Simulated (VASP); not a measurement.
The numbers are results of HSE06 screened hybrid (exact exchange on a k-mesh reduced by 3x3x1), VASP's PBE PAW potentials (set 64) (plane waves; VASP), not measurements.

Input for VASP

INCAR:
```
! general
SYSTEM  =ZrS2 monolayer
PREC    =Normal
ENCUT   =400
LREAL   =.FALSE.
LASPH   =.TRUE.
ISYM    =3

! electronic loop
EDIFF   =1E-5
NELM    =50
NELMIN  =4
ALGO    =Normal
LMAXMIX =4

! smearing
ISMEAR  =0
SIGMA   =0.05

! functional
GGA     =PE
LHFCALC =.TRUE.
AEXX    =0.25
HFSCREEN=0.2
PRECFOCK=Fast

! ions
ISIF    =0

! output
LWAVE   =.FALSE.
LCHARG  =.FALSE.
LVHAR   =.TRUE.

! other
NKREDX  =3
NKREDY  =3
```

**KPOINTS**
```
Automatic mesh
0
Gamma
12 12 1
0 0 0
```

### POSCAR
```
ZrS2 monolayer
1
    3.6845666079    -0.0000000000    -0.0000000000
   -1.8422833039     3.1909282998     0.0000000000
   -0.0000000000    -0.0000000000    20.9073992529
S Zr
2 1
Direct
  0.6666670000   0.3333330000   0.4306516603
  0.3333330000   0.6666670000   0.5693483397
  0.0000000000   0.0000000000   0.5000000000
```

POTCAR, in this order: S Zr_sv (PBE.64 set). Program: vasp_std. Read from the step before: WAVECAR.

What VASP printed:

OSZICAR:
```
       N       E                     dE             d eps       ncg     rms          rms(c)
DAV:   1    -0.255407146681E+02   -0.25541E+02   -0.95910E-01   696   0.567E+00    0.244E+00
DAV:   2    -0.255176859443E+02    0.23029E-01   -0.66963E-02   664   0.220E+00    0.162E+00
DAV:   3    -0.255142151470E+02    0.34708E-02   -0.43517E-02   720   0.119E+00    0.966E-01
DAV:   4    -0.255147969807E+02   -0.58183E-03   -0.36966E-03   952   0.366E-01    0.528E-01
DAV:   5    -0.255143968616E+02    0.40012E-03   -0.12421E-03   688   0.205E-01    0.249E-01
DAV:   6    -0.255144313324E+02   -0.34471E-04   -0.39939E-04   768   0.109E-01    0.117E-01
DAV:   7    -0.255144420477E+02   -0.10715E-04   -0.25188E-05   616   0.372E-02    0.721E-02
DAV:   8    -0.255144581469E+02   -0.16099E-04   -0.22094E-05   544   0.319E-02    0.411E-02
DAV:   9    -0.255144785531E+02   -0.20406E-04   -0.64844E-06   528   0.202E-02    0.211E-02
DAV:  10    -0.255144950273E+02   -0.16474E-04   -0.27529E-06   568   0.126E-02    0.111E-02
DAV:  11    -0.255145074547E+02   -0.12427E-04   -0.16492E-06   496   0.872E-03    0.663E-03
DAV:  12    -0.255145171577E+02   -0.97031E-05   -0.11702E-06   520   0.639E-03
   1 F= -.25514517E+02 E0= -.25514517E+02  d E =-.625355E-11
```

OUTCAR:
```
------------------------ aborting loop because EDIFF is reached ----------------------------------------
  volume of cell :      245.81
      direct lattice vectors                 reciprocal lattice vectors
     3.684566608  0.000000000  0.000000000     0.271402340  0.156694213  0.000000000
    -1.842283304  3.190928300  0.000000000     0.000000000  0.313388427  0.000000000
     0.000000000  0.000000000 20.907399253     0.000000000  0.000000000  0.047829957
 POSITION                                       TOTAL-FORCE (eV/Angst)
 -----------------------------------------------------------------------------------
      1.84229      1.06364      9.00381         0.000000     -0.000000      0.230424
     -0.00000      2.12729     11.90359        -0.000000      0.000000     -0.230424
      0.00000      0.00000     10.45370         0.000000      0.000000      0.000000
 -----------------------------------------------------------------------------------
    total drift:                                0.000000     -0.000000      0.000007
  FREE ENERGIE OF THE ION-ELECTRON SYSTEM (eV)
  ---------------------------------------------------
  free  energy   TOTEN  =       -25.5145171577 eV

  energy  without entropy=      -25.5145171577  energy(sigma->0) =      -25.51451716

  exchange ACFDT corr.  =         0.00000000  see jH, gK, PRB 81, 115126
```
(Selected blocks of OUTCAR.)

Exact exchange is summed on a reduced mesh (NKRED).

The cell is a sheet with vacuum, built from ZrS2 (1T layered). The cell's shape comes from a PBE relaxation.
